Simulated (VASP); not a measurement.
Method: HSE06 screened hybrid, VASP's PBE PAW potentials (set 64) (plane waves; VASP).

The input files of a VASP run:

**POSCAR**
```
Al32O47
10.3559090
  0.4639892065   0.2678843547   0.8443648935
 -0.4639892065   0.2678843547   0.8443648935
  0.0000000000  -0.5357685163   0.8443648935
Al O
32 47
Cart
 -0.0004460404   0.0001008108   0.1871914578
  0.0035981181  -0.0073918553   1.0842063413
 -0.0008133925   0.0021497028   0.4465978073
 -0.0005876380   0.0004667367   0.8216848207
 -0.0000373579  -0.2674669048   0.6091904770
 -0.0005350019  -0.2684080760   1.5002653073
 -0.0004613232  -0.2681341695   0.8681739719
  0.0037544296  -0.2603291532   1.2377038537
 -0.2316566560   0.1339565635   0.6089404903
 -0.2325240367   0.1338887954   1.5018167729
 -0.2317260828   0.1338543123   0.8686232984
 -0.2323714963   0.1337806577   1.2426424929
 -0.2321867597  -0.1338018152   1.0313229098
 -0.2324691118  -0.1343090919   1.9238331498
 -0.2321325161  -0.1341361474   1.2905459548
 -0.2319765266  -0.1343127653   1.6647617517
  0.2319548169   0.1336735129   0.6093255635
  0.2320399754   0.1342368664   1.5017326246
  0.2318663272   0.1340939967   0.8682412083
  0.2315308305   0.1341676163   1.2427649662
  0.2329682019  -0.1338879613   1.0306043134
  0.2316584075  -0.1339889421   1.9237937519
  0.2332087990  -0.1340782544   1.2915017507
  0.2313983028  -0.1341142307   1.6647108002
 -0.0007517494   0.2656360623   1.0310742950
 -0.0001659377   0.2679291337   1.9234624860
 -0.0004375324   0.2675549937   1.2905479084
  0.0001572319   0.2677143881   1.6643994907
 -0.0004081005   0.0001141354   1.4539404872
  0.0001350975   0.0000293674   2.3464595958
 -0.0001678061  -0.0006521111   1.7128754831
  0.0001044234  -0.0002702721   2.0873275737
  0.0904764743   0.1338711934   0.7388670605
 -0.0903381093  -0.1342310912   0.5269494118
 -0.1609561675   0.0104538715   0.7388756982
  0.1605067181  -0.0105016738   0.5275202099
  0.0705898763  -0.1444539263   0.7390517463
 -0.0711002418   0.1458271339   0.5280226851
 -0.0901185531  -0.4018776266   0.9499288164
 -0.1611418726  -0.2566582351   1.1607134272
  0.1598086546  -0.2776695047   0.9513102853
  0.0709215136  -0.4112523088   1.1608234798
 -0.0709218235  -0.1243613988   0.9505278424
 -0.1426413506   0.2675394108   1.1610403785
 -0.3219069686  -0.0000909714   0.9499372422
 -0.3934834393   0.1448812425   1.1610071513
 -0.0711538939   0.1220297281   0.9495929684
 -0.1610812516  -0.0113251290   1.1612438191
 -0.3034297239   0.2789707135   0.9499474135
 -0.1429140980  -0.0001651758   1.5835441743
 -0.3219010732  -0.2677889306   1.3720876827
 -0.3929232844  -0.1229633579   1.5836756132
 -0.0709448390  -0.1435188796   1.3712861057
 -0.1610483007  -0.2784146123   1.5828894458
 -0.3033560953   0.0107599085   1.3721923508
  0.3213568671   0.2680118845   1.1610880125
  0.1420633391  -0.0010165324   0.9501451147
  0.0709945180   0.1433211943   1.1612899740
  0.3923445722   0.1227884175   0.9504590796
  0.3008287317  -0.0118921304   1.1608706690
  0.1605028308   0.2781707000   0.9500949633
  0.3211286225  -0.0000715040   1.5827885968
  0.1421633254  -0.2669193776   1.3719430509
  0.0706077870  -0.1235840177   1.5830292665
  0.3931178209  -0.1445897316   1.3721650513
  0.3030560501  -0.2785825126   1.5830843210
  0.1598465794   0.0096265326   1.3707221858
  0.0897455237   0.4017467145   1.5832113478
 -0.0901220797   0.1338863300   1.3722524721
 -0.1610593829   0.2784316758   1.5835018319
  0.1606731239   0.2567776022   1.3721188886
  0.0709950306   0.1227761912   1.5829368224
 -0.0715461770   0.4126942515   1.3717124497
  0.0888838846   0.1339815150   2.0053388220
 -0.0904339155  -0.1339451470   1.7949917763
 -0.1631161697   0.0118897506   2.0055392545
  0.1605752569  -0.0108064193   1.7944256113
  0.0705555939  -0.1451464255   2.0054211481
 -0.0710041833   0.1444228854   1.7943020349
```

### KPOINTS
```
Automatic mesh
0
gamma
1 1 1
0 0 0
```

INCAR:
```
LCHARG = F
EDIFF = 1E-5   # SCF stop (eV)
ISIF = 0
AEXX = 0.25
LWAVE = F
HFSCREEN = 0.2   # 1/Angstrom
LHFCALC = T
NELMIN = 4
SIGMA = 0.05   # width (eV)
GGA = PE   # PBE
NELECT = 379.0
ISPIN = 2   # spin-polarised
NUPDOWN = 1
ENCUT = 400   # plane-wave cut-off (eV)
LASPH = T   # aspherical one-centre terms
ISMEAR = 0   # Gaussian
PREC = Normal
LORBIT = 10
SYSTEM = Al32O47
ALGO = Normal   # blocked Davidson
NELM = 50   # most electronic steps
ISYM = 0
LREAL = Auto
PRECFOCK = Fast
```

POTCAR, in this order: Al O (PBE.64 set). Program: vasp_gam. Read from the step before: WAVECAR. The INCAR's line for the spin-polarised start is left out here.

What VASP printed:

### OSZICAR
```
       N       E                     dE             d eps       ncg     rms          rms(c)
DAV:   1    -0.698046594051E+03   -0.69805E+03   -0.17737E+01  1072   0.889E+00    0.374E+01
DAV:   2    -0.698181289506E+03   -0.13470E+00   -0.54459E-01  1096   0.167E+00    0.290E+01
DAV:   3    -0.698152381576E+03    0.28908E-01   -0.30865E-02  1048   0.367E-01    0.187E+01
DAV:   4    -0.698143620451E+03    0.87611E-02   -0.56787E-03  1056   0.156E-01    0.113E+01
DAV:   5    -0.698140561978E+03    0.30585E-02   -0.97314E-04  1048   0.793E-02    0.670E+00
DAV:   6    -0.698139504957E+03    0.10570E-02   -0.36609E-04  1048   0.528E-02    0.393E+00
DAV:   7    -0.698139157490E+03    0.34747E-03   -0.12246E-04  1056   0.298E-02    0.228E+00
DAV:   8    -0.698139045146E+03    0.11234E-03   -0.39635E-05   840   0.163E-02    0.132E+00
DAV:   9    -0.698139010125E+03    0.35021E-04   -0.15673E-05   664   0.107E-02    0.770E-01
DAV:  10    -0.698139000262E+03    0.98624E-05   -0.64314E-06   560   0.660E-03
   1 F= -.69813900E+03 E0= -.69813900E+03  d E =-.353438E-11  mag=     1.0000
```

File OUTCAR:
```
------------------------ aborting loop because EDIFF is reached ----------------------------------------
  volume of cell :      699.36
      direct lattice vectors                 reciprocal lattice vectors
     4.805030000  2.774186000  8.744166000     0.104057623  0.060077697  0.038120650
    -4.805030000  2.774186000  8.744166000    -0.104057623  0.060077697  0.038120650
     0.000000000 -5.548370000  8.744166000     0.000000000 -0.120155395  0.038120664
 POSITION                                       TOTAL-FORCE (eV/Angst)
 -----------------------------------------------------------------------------------
     -0.00462      0.00104      1.93854         0.000624      0.002368      0.021193
      0.03726     -0.07655     11.22794        -0.092082      0.130780     -0.110394
     -0.00842      0.02226      4.62493         0.014402      0.015477     -0.033183
     -0.00609      0.00483      8.50929         0.011422     -0.007868      0.022163
     -0.00039     -2.76986      6.30872        -0.004515      0.022801      0.045778
     -0.00554     -2.77961     15.53661         0.000610     -0.012754     -0.027767
     -0.00478     -2.77677      8.99073         0.016320      0.002154     -0.037006
      0.03888     -2.69595     12.81755        -0.115414     -0.143284      0.106285
     -2.39902      1.38724      6.30613         0.006808      0.011100      0.044058
     -2.40800      1.38654     15.55268        -0.008431      0.017161     -0.014233
     -2.39973      1.38618      8.99538         0.001802      0.004060     -0.042599
     -2.40642      1.38542     12.86869        -0.015483      0.006186      0.031093
     -2.40450     -1.38564     10.68029         0.008279     -0.013054      0.039574
     -2.40743     -1.39089     19.92304        -0.010650     -0.006987     -0.041043
     -2.40394     -1.38910     13.36478         0.000763      0.012735     -0.027576
     -2.40233     -1.39093     17.24012        -0.013004     -0.003243      0.019421
      2.40210      1.38431      6.31012        -0.016730     -0.004763      0.043361
      2.40298      1.39014     15.55181        -0.006070     -0.015482     -0.022035
      2.40119      1.38867      8.99143        -0.001541     -0.017905     -0.030659
      2.39771      1.38943     12.86996        -0.002077      0.007849      0.026634
      2.41260     -1.38653     10.67284         0.120714     -0.014502     -0.082326
      2.39903     -1.38758     19.92263        -0.000024      0.005667     -0.022633
      2.41509     -1.38850     13.37467         0.116794      0.012097      0.077610
      2.39634     -1.38887     17.23959         0.011743      0.001331      0.008080
     -0.00779      2.75090     10.67771         0.002657     -0.022675      0.036350
     -0.00172      2.77465     19.91920         0.022542      0.017197     -0.028469
     -0.00453      2.77078     13.36480         0.000102     -0.003790     -0.024460
      0.00163      2.77243     17.23637        -0.006265      0.005209      0.014301
     -0.00423      0.00118     15.05688         0.009331     -0.001560      0.022036
      0.00140      0.00030     24.29972         0.011708      0.000088     -0.003196
     -0.00174     -0.00675     17.73838         0.007635     -0.002218     -0.037755
      0.00108     -0.00280     21.61617         0.004554     -0.000578      0.025521
      0.93697      1.38636      7.65164         0.038657      0.008549     -0.010754
     -0.93553     -1.39008      5.45704        -0.054525      0.021939      0.021540
     -1.66685      0.10826      7.65173        -0.017406      0.042839      0.022065
      1.66219     -0.10875      5.46295         0.020673     -0.022383     -0.001336
      0.73102     -1.49595      7.65355        -0.029113     -0.043360     -0.001811
     -0.73631      1.51017      5.46815        -0.000223      0.028385      0.029131
     -0.93326     -4.16181      9.83738        -0.058277     -0.010028     -0.005911
     -1.66877     -2.65793     12.02024        -0.025542      0.053786     -0.002815
      1.65496     -2.87552      9.85168         0.041996     -0.039156      0.003292
      0.73446     -4.25889     12.02138        -0.008650     -0.029115     -0.010555
     -0.73446     -1.28788      9.84358        -0.001888      0.039136     -0.000512
     -1.47718      2.77061     12.02363         0.053555      0.005610     -0.007189
     -3.33364     -0.00094      9.83746        -0.052392     -0.003219      0.009666
     -4.07488      1.50038     12.02328        -0.021819      0.054011     -0.015460
     -0.73686      1.26373      9.83390        -0.001061     -0.030802     -0.024272
     -1.66814     -0.11728     12.02574        -0.038563     -0.044144      0.009978
     -3.14229      2.88900      9.83757         0.022980      0.027202      0.007934
     -1.48001     -0.00171     16.39904         0.062021     -0.009205      0.006285
     -3.33358     -2.77320     14.20922        -0.053615     -0.007282     -0.019843
     -4.06908     -1.27340     16.40040        -0.027096      0.043718     -0.009417
     -0.73470     -1.48627     14.20091         0.021039     -0.043664      0.022804
     -1.66780     -2.88324     16.39226        -0.013708     -0.037306      0.005785
     -3.14153      0.11143     14.21030         0.029334      0.031732     -0.025828
      3.32794      2.77551     12.02412         0.049090      0.005108     -0.003365
      1.47120     -0.01053      9.83962        -0.034854     -0.027851      0.039980
      0.73521      1.48422     12.02621        -0.021431      0.022899      0.004980
      4.06308      1.27159      9.84287         0.022987     -0.038935     -0.000799
      3.11535     -0.12315     12.02187        -0.015133     -0.062813      0.007283
      1.66215      2.88071      9.83910         0.021657      0.043802      0.013376
      3.32558     -0.00074     16.39121         0.044465      0.007462      0.010724
      1.47223     -2.76419     14.20772        -0.031099      0.033282     -0.039164
      0.73121     -1.27982     16.39371        -0.033936      0.047670     -0.002509
      4.07109     -1.49736     14.21002         0.018825     -0.052350     -0.011870
      3.13842     -2.88498     16.39428        -0.022205     -0.045156     -0.010147
      1.65536      0.09969     14.19507         0.037555      0.050600      0.011199
      0.92940      4.16045     16.39559         0.028501     -0.000640     -0.000645
     -0.93330      1.38651     14.21092        -0.044462      0.005980      0.002142
     -1.66792      2.88341     16.39860        -0.005298      0.044478     -0.006805
      1.66392      2.65917     14.20954         0.005030     -0.050751     -0.008831
      0.73522      1.27146     16.39275        -0.008471     -0.042130     -0.016682
     -0.74093      4.27382     14.20533         0.024299      0.059561     -0.011760
      0.92047      1.38750     20.76711         0.036688     -0.017734      0.012272
     -0.93653     -1.38712     18.58877        -0.041936     -0.007210     -0.006458
     -1.68922      0.12313     20.76918        -0.001943      0.040439      0.003915
      1.66290     -0.11191     18.58291         0.013544     -0.062250     -0.009175
      0.73067     -1.50312     20.76796        -0.028922     -0.036713      0.011765
     -0.73531      1.49563     18.58163         0.024151      0.042409      0.009669
 -----------------------------------------------------------------------------------
    total drift:                               -0.019599     -0.010115      0.000095
  FREE ENERGIE OF THE ION-ELECTRON SYSTEM (eV)
  ---------------------------------------------------
  free  energy   TOTEN  =      -698.1390002624 eV

  energy  without entropy=     -698.1390002624  energy(sigma->0) =     -698.13900026

  exchange ACFDT corr.  =         0.00000000  see jH, gK, PRB 81, 115126

 total charge

# of ion       s       p       d       tot
------------------------------------------
    1        0.352   0.392   0.000   0.744
    2        0.364   0.369   0.000   0.734
    3        0.351   0.390   0.000   0.741
    4        0.351   0.392   0.000   0.743
    5        0.353   0.393   0.000   0.746
    6        0.351   0.392   0.000   0.743
    7        0.352   0.395   0.000   0.747
    8        0.364   0.369   0.000   0.733
    9        0.353   0.392   0.000   0.745
...
```
(Selected blocks of OUTCAR.)

The cell is charged, with a uniform compensating background. The supercell is sampled at Γ alone, which is coarse: total energies, pressure and levels can be off, energies of defects by several tenths of an eV. The run has a spin-polarised start.

The cell is a supercell of corundum (α-Al₂O₃) with one oxygen vacancy: vac_O4, charge -1. The unpaired electron isn't bound at the vacancy: its spin is spread over the whole cell, as for an electron in the conduction band, so the energy isn't that of a localised -1 defect state. The cell's shape comes from a PBE relaxation.
